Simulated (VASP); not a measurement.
VASP inputs for Ga2SbN (ordered alloy on zincblende lattice)

INCAR

```
NSW = 40
GGA = PE
LCHARG = .FALSE.
EDIFFG = -5E-3
LREAL = .FALSE.
ISMEAR = -1
IBRION = 2
LASPH = .TRUE.
ENCUT = 600
EDIFF = 1E-7
PREC = Accurate
NELM = 120
SIGMA = 0.02
LWAVE = .FALSE.
ISIF = 3
NBANDS = 26
```

KPOINTS

```
KPOINTS created by Atomic Simulation Environment
0
Gamma
8 8 8
0 0 0
```

POSCAR

```
N  Sb Ga
 1.0000000000000000
     1.7994359899000001    1.0389048531000000    5.8769333333000002
    -1.7994359899000001    1.0389048531000000    5.8769333333000002
     0.0000000000000000   -2.0778097063000001    5.8769333333000002
 N   Sb  Ga
   1   1   2
Cartesian
  0.0000000000000000  0.0000000000000000  0.0000000000000000
  0.0000000000000000 -0.0000000000500000  8.8153999999499995
  0.0000000000000001 -0.0000000000625000 11.0192499999375002
  0.0000000000000000 -0.0000000000125000  2.2038499999874999
```

VASP ran with the recommended PBE PAW datasets (36 valence electrons in the cell).

Q: Estimate the main results of this run.

A: relaxed cell vector lengths 7.006, 7.006, 7.006 Å; relaxed cell volume 80.13 Å³.

Run time: the PBE relaxation behind this (4 atoms in its input) needed 13 min on one MPI rank of Intel Xeon Platinum 8488C. Launch command: `mpirun -np 1 vasp_std`. The host was shared with other jobs, which can slow a run.
